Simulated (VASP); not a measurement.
A cell of MgSe (rock salt) near equilibrium:

```
CELL_PARAMETERS angstrom
      0.00000     2.75183     2.75183
      2.75183     0.00000     2.75183
      2.75183     2.75183     0.00000
ATOMIC_POSITIONS crystal
  Mg 0.00000 0.00000 0.00000
  Se 0.50000 0.50000 0.50000
```

All values below come from PBE GGA, VASP's PBE PAW potentials (set 64) (plane waves; VASP 6.6.1).

```json
[
 {"run": "as it is", "ΔE (meV/atom)": "0.0", "σxx": "0.03", "σyy": "0.03", "σzz": "0.03", "largest shear component, with its sign (GPa)": "0.00", "largest force (eV/Å)": "0.000", "gap (eV)": "1.75"},
 {"run": "after one change", "ΔE (meV/atom)": "19.8", "σxx": "5.49", "σyy": "2.20", "σzz": "5.49", "largest shear component, with its sign (GPa)": "0.00", "largest force (eV/Å)": "0.000", "gap (eV)": "1.72"}
]
```
Stress is in GPa, positive when the cell is compressed; gaps are those on the k-mesh, and 0.00 means metallic.

**Question.** What was changed between the two runs?
A. atom 2 (Se) moved by -0.100 Å along y
B. atom 2 (Se) moved by -0.075 Å along x
C. uniaxial strain of +3.0 % along z
D. biaxial strain of -3.0 % in the xz plane

**Answer.** D, biaxial strain of -3.0 % in the xz plane

The compound is MgSe in the rock salt structure.
